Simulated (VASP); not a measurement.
# BaReSe3 (Pm-3m) in VASP: relaxation of cell and atoms with PBEsol

Aim: the relaxation of cell and atoms of BaReSe3 with PBEsol.

Everything below comes from runs of VASP 6.6.1. Logs are shortened: lines on timing, memory, paths and dates and some standing lists are left out, and cuts for length are marked.

## (1) The cell of the first run

The structure is cubic, space group Pm-3m (No. 221). Conventional cell: a = 4.540 Å, b = 4.540 Å, c = 4.540 Å, α = 90.00°, β = 90.00°, γ = 90.00°. Ba (site symmetry m-3m) has 12 Se at 3.21 Å and 8 Re at 3.93 Å within 4.2 Å. Re (site symmetry m-3m) has 6 Se at 2.27 Å within 3.0 Å. Se (site symmetry 4/mmm) has 2 Re at 2.27 Å within 3.0 Å.

## (2) Relaxation of cell and atoms, PBEsol

Contents of INCAR:

```
SYSTEM = BaReSe3
PREC = Accurate ; ENCUT = 600
EDIFF = 1E-6 ; ISMEAR = -1
SIGMA = 0.1 ; LREAL = .FALSE.
LASPH = .TRUE. ; NELM = 80
ALGO = Normal ; ISIF = 3
LWAVE = .FALSE. ; LCHARG = .FALSE.
GGA = PS ; IBRION = 2
NSW = 80 ; EDIFFG = -0.01
```

Contents of KPOINTS:

```
regular mesh
0
G
  5 5 5
  0 0 0
```

Contents of POSCAR:

```
BaReSe3
1.0
    4.5400000000      0.0000000000      0.0000000000
    0.0000000000      4.5400000000      0.0000000000
    0.0000000000      0.0000000000      4.5400000000
Ba Re Se
1 1 3
Direct
    0.0000000000      0.0000000000      0.0000000000
    0.5000000000      0.5000000000      0.5000000000
    0.5000000000      0.5000000000      0.0000000000
    0.0000000000      0.5000000000      0.5000000000
    0.5000000000      0.0000000000      0.5000000000
```

Potentials or basis: VASP PAW PBE potentials, release 64 (Ba_sv, Re, Se).

Command:

```sh
$ cat potpaw_PBE.64/Ba_sv/POTCAR potpaw_PBE.64/Re/POTCAR potpaw_PBE.64/Se/POTCAR > POTCAR
$ mpirun -np 1 vasp_std > vasp.out
```

OUTCAR:

```text
SYSTEM = BaReSe3
   PREC = Accurate
   ENCUT = 600
   EDIFF = 1E-6
   ISMEAR = -1
   LREAL = .FALSE.
   LASPH = .TRUE.
   NELM = 80
   ISIF = 3
   GGA = PS
   IBRION = 2
   NSW = 80
   EDIFFG = -0.01

 ion  position               nearest neighbor table
   1  0.000  0.000  0.000-   3 3.21   4 3.21   5 3.21   4 3.21   5 3.21   3 3.21   4 3.21   4 3.21
                             3 3.21   5 3.21   5 3.21   3 3.21   2 3.93   2 3.93   2 3.93   2 3.93
   2  0.500  0.500  0.500-   3 2.27   4 2.27   5 2.27   3 2.27   5 2.27   4 2.27   1 3.93   1 3.93
                             1 3.93   1 3.93   1 3.93   1 3.93   1 3.93   1 3.93
   3  0.500  0.500  0.000-   2 2.27   2 2.27   1 3.21   1 3.21   1 3.21   1 3.21
   4  0.000  0.500  0.500-   2 2.27   2 2.27   1 3.21   1 3.21   1 3.21   1 3.21
   5  0.500  0.000  0.500-   2 2.27   2 2.27   1 3.21   1 3.21   1 3.21   1 3.21

  LATTYP: Found a simple cubic cell.
 ALAT       =     4.5400000000

  Lattice vectors:

 A1 = (   4.5400000000,   0.0000000000,   0.0000000000)
 A2 = (   0.0000000000,   4.5400000000,   0.0000000000)
 A3 = (   0.0000000000,   0.0000000000,   4.5400000000)

Analysis of symmetry for initial positions (statically):
=====================================================================
 Subroutine PRICEL returns:
 Original cell was already a primitive cell.

 Routine SETGRP: Setting up the symmetry group for a
 simple cubic supercell.

 Subroutine GETGRP returns: Found 48 space group operations
 (whereof 48 operations were pure point group operations)
 out of a pool of 48 trial point group operations.

The static configuration has the point symmetry O_h .

Analysis of symmetry for dynamics (positions and initial velocities):
=====================================================================
 Subroutine PRICEL returns:
 Original cell was already a primitive cell.

 Routine SETGRP: Setting up the symmetry group for a
 simple cubic supercell.

 Subroutine GETGRP returns: Found 48 space group operations
 (whereof 48 operations were pure point group operations)
 out of a pool of 48 trial point group operations.

The dynamic configuration has the point symmetry O_h .

 Subroutine INISYM returns: Found 48 space group operations
 (whereof 48 operations are pure point group operations),
 and found     1 'primitive' translations

----------------------------------------------------------------------------------------

                                     Primitive cell

  volume of cell :      93.5767

  direct lattice vectors                    reciprocal lattice vectors
     4.540000000  0.000000000  0.000000000     0.220264317  0.000000000  0.000000000
     0.000000000  4.540000000  0.000000000     0.000000000  0.220264317  0.000000000
     0.000000000  0.000000000  4.540000000     0.000000000  0.000000000  0.220264317

  length of vectors
     4.540000000  4.540000000  4.540000000     0.220264317  0.220264317  0.220264317

  position of ions in fractional coordinates (direct lattice)
     0.000000000  0.000000000  0.000000000
     0.500000000  0.500000000  0.500000000
     0.500000000  0.500000000  0.000000000
     0.000000000  0.500000000  0.500000000
     0.500000000  0.000000000  0.500000000

  ion indices of the primitive-cell ions
   primitive index   ion index
                 1           1
                 2           2
                 3           3
                 4           4
                 5           5

----------------------------------------------------------------------------------------

 KPOINTS: regular mesh

Automatic generation of k-mesh.
 Grid dimensions read from file:
 generate k-points for:    5    5    5

 Generating k-lattice:

  Cartesian coordinates                     Fractional coordinates (reciprocal lattice)
     0.044052863  0.000000000  0.000000000     0.200000000  0.000000000  0.000000000
     0.000000000  0.044052863  0.000000000     0.000000000  0.200000000  0.000000000
     0.000000000  0.000000000  0.044052863     0.000000000  0.000000000  0.200000000

  Length of vectors
     0.044052863  0.044052863  0.044052863

  Shift w.r.t. Gamma in fractional coordinates (k-lattice)
     0.000000000  0.000000000  0.000000000

 Subroutine IBZKPT returns following result:
 ===========================================

 Found     10 irreducible k-points:

 Following reciprocal coordinates:
            Coordinates               Weight
  0.000000  0.000000  0.000000      1.000000
  0.200000  0.000000  0.000000      6.000000
  0.400000  0.000000  0.000000      6.000000
  0.200000  0.200000  0.000000     12.000000
  0.400000  0.200000  0.000000     24.000000
  0.400000  0.400000  0.000000     12.000000
  0.200000  0.200000  0.200000      8.000000
  0.400000  0.200000  0.200000     24.000000
  0.400000  0.400000  0.200000     24.000000
  0.400000  0.400000  0.400000      8.000000
   k-points           NKPTS =     10   k-points in BZ     NKDIM =     10   number of bands    NBANDS=     21
   number of dos      NEDOS =    301   number of ions     NIONS =      5
   total plane-waves  NPLWV =  46656
   dimension x,y,z NGX =    36 NGY =   36 NGZ =   36
   dimension x,y,z NGXF=    72 NGYF=   72 NGZF=   72
   ions per type =               1   1   3
   NGX,Y,Z   is equivalent  to a cutoff of  13.18, 13.18, 13.18 a.u.
   NGXF,Y,Z  is equivalent  to a cutoff of  26.36, 26.36, 26.36 a.u.
 SYSTEM =  BaReSe3
   PREC   = accura    normal or accurate (medium, high low for compatibility)
   ISTART =      0    job   : 0-new  1-cont  2-samecut
   ICHARG =      2    charge: 1-file 2-atom 10-const
   ISPIN  =      1    spin polarized calculation?
   LNONCOLLINEAR =      F non collinear calculations
   LSORBIT =      F    spin-orbit coupling
   LASPH  =      T    aspherical Exc in radial PAW
   ENCUT  =  600.0 eV  44.10 Ry    6.64 a.u.   9.07  9.07  9.07*2*pi/ulx,y,z
   NELM   =     80;   NELMIN=  2; NELMDL= -5     # of ELM steps
   EDIFF  = 0.1E-05   stopping-criterion for ELM
   LREAL  =      F    real-space projection
   EDIFFG = -.1E-01   stopping-criterion for IOM
   NSW    =     80    number of steps for IOM
   IBRION =      2    ionic relax: 0-MD 1-quasi-New 2-CG
   NFREE  =      1    steps in history (QN), initial steepest desc. (CG)
   ISIF   =      3    stress and relaxation
   ISYM   =      2    0-nonsym 1-usesym 2-fastsym
   POTIM  = 0.5000    time-step for ionic-motion
   TEBEG  =    0.0;   TEEND  =   0.0 temperature during run
   PSTRESS=    0.0 pullay stress
   NELECT =      35.0000    total number of electrons
   NUPDOWN=      -1.0000    fix difference up-down
   EMIN   =  10.00;   EMAX   =-10.00  energy-range for DOS
   EFERMI =   0.00;   METHOD = LEGACY
   ISMEAR =    -1;   SIGMA  =   0.10  broadening in eV -4-tet -1-fermi 0-gaus
   EFERMI_NEDOS =   21; number of points for ismear=-14 and -15
   IALGO  =     38    algorithm
   IMIX   =      4    mixing-type and parameters
     AMIX     =   0.40;   BMIX     =  1.00
     AMIX_MAG =   1.60;   BMIX_MAG =  1.00
  volume/ion in A,a.u.               =      18.72       126.30
  Fermi-wavevector in a.u.,A,eV,Ry     =   1.179528  2.228985 18.929606  1.391287
  Thomas-Fermi vector in A             =   2.315837
   LORBIT       =      0    0 simple, 1 ext, 2 COOP (PROOUT), +10 PAW based schemes
   GGA     = PS    functional components
   LHFCALC =     F    Hartree Fock is set to
   AEXX    =    0.0000 exact exchange contribution
   IVDW    =     0    specifies the selected vdW correction
   LEPSILON=     F    determine dielectric tensor
   LRPA    =     F    only Hartree local field effects (RPA)
 conjugate gradient relaxation of ions
 non-spin polarized calculation
  energy-cutoff  :      600.00
  volume of cell :       93.58
 maximum number of plane-waves:      3143
   NGX = 19   NGY = 19   NGZ = 19

--------------------------------------- Ionic step        1  -------------------------------------------

 number of electron      34.9999991 magnetization

 Free energy of the ion-electron system (eV)
  ---------------------------------------------------
  ext. energy  EPLUGINS =         0.00000000
  ---------------------------------------------------
  free energy    TOTEN  =       -26.67111925 eV

  energy without entropy =      -26.53681263  energy(sigma->0) =      -26.60396594

------------------------ aborting loop because EDIFF is reached ----------------------------------------

  FORCE on cell =-STRESS in cart. coord.  units (eV):
  Direction    XX          YY          ZZ          XY          YZ          ZX
  --------------------------------------------------------------------------------------
  -------------------------------------------------------------------------------------
  Total       25.4507911     25.4507911     25.4507911     -0.0000000      0.0000000     -0.0000000
  in kB      435.7569376    435.7569376    435.7569376     -0.0000000      0.0000000     -0.0000000
  external PRESSURE =     435.7569376 kB  Pullay stress =       0.0000000 kB
[... 24 lines left out ...]
  energy  without entropy=      -26.5368126344  energy(sigma->0) =      -26.60396594

--------------------------------------- Ionic step        2  -------------------------------------------

 number of electron      35.0000023 magnetization

 E-fermi :   1.3350     XC(G=0):  -8.4492

 val. band max:        1.2052933037   @ k =   0.4000   0.4000   0.0000
 cond. band min:       1.4112917397   @ k =   0.2000   0.0000   0.0000
 fundamental gap:      0.2059984360
 Fermi energy:         1.3350318700

 k-point     1 :       0.0000    0.0000    0.0000
  band No.  band energies     occupation
      1     -27.3278      2.00000
      2     -12.3576      2.00000
      3     -12.3576      2.00000
      4     -12.3576      2.00000
      5     -11.0877      2.00000
      6     -10.3689      2.00000
[... 343 lines left out ...]
  energy  without entropy=      -29.5877049851  energy(sigma->0) =      -29.67764547

--------------------------------------- Ionic step        5  -------------------------------------------

 number of electron      35.0000007 magnetization

 Free energy of the ion-electron system (eV)
  ---------------------------------------------------
  ext. energy  EPLUGINS =         0.00000000
  ---------------------------------------------------
  free energy    TOTEN  =       -29.76955755 eV

  energy without entropy =      -29.59073420  energy(sigma->0) =      -29.68014587

 E-fermi :   4.3436     XC(G=0): -10.1213

 val. band max:        4.0718083482   @ k =   0.4000   0.0000   0.0000
 cond. band min:       4.3631800801   @ k =   0.4000   0.4000   0.0000
 fundamental gap:      0.2913717319
 Fermi energy:         4.3435810990

 k-point     1 :       0.0000    0.0000    0.0000
  band No.  band energies     occupation
      1     -23.5289      2.00000
      2     -10.0804      2.00000
      3      -8.7262      2.00000
      4      -8.7262      2.00000
      5      -8.7262      2.00000
      6      -8.5497      2.00000
[... 261 lines left out ...]
  FREE ENERGIE OF THE ION-ELECTRON SYSTEM (eV)
  ---------------------------------------------------
  free  energy   TOTEN  =       -29.7695575457 eV

  energy  without entropy=      -29.5907341969  energy(sigma->0) =      -29.68014587

 reached required accuracy - stopping structural energy minimisation
```

It took 1.9 min on 1 thread of Intel Xeon 8481C, shared host; peak memory 0.23 GiB.

Results:

```
Free energy                           : -29.7696 eV
Relaxed volume                        : 24.63 Å³/atom
Relaxed cell                          : a = 4.975 Å, b = 4.975 Å, c = 4.975 Å, α = 90.00°, β = 90.00°, γ = 90.00°
Space group after relaxing (to 0.1 Å) : Pm-3m (No. 221)
Energy gained by relaxing             : 619.7 meV/atom
Ionic steps                           : 5
Pressure after relaxing               : 0.0 GPa
```

The path:
```tsv
step	energy change (eV)	largest force (eV/Å)	pressure (GPa)	volume (Å³)
1	0.0000	0.0000	43.58	93.58
2	0.2644	0.0000	-12.95	180.83
3	-3.0824	0.0000	-1.78	125.95
4	-3.0965	0.0000	-0.64	124.10
5	-3.0984	0.0000	0.00	123.13
```

Final structure:
```
Ba Re Se
1.0
     4.97488    0.00000    0.00000
     0.00000    4.97488    0.00000
     0.00000    0.00000    4.97488
Ba Re Se
1 1 3
Direct
  0.00000 0.00000 0.00000
  0.50000 0.50000 0.50000
  0.50000 0.50000 0.00000
  0.00000 0.50000 0.50000
  0.50000 0.00000 0.50000
```

Caveat: the volume moved by over 15 % at a fixed basis, so the end points are rough; the highest band is partly filled, so the run has too few bands; the PAW data sets were made with another functional, which shifts forces and pressure a little; spin-orbit coupling is left out, which moves the levels of the heavy elements.
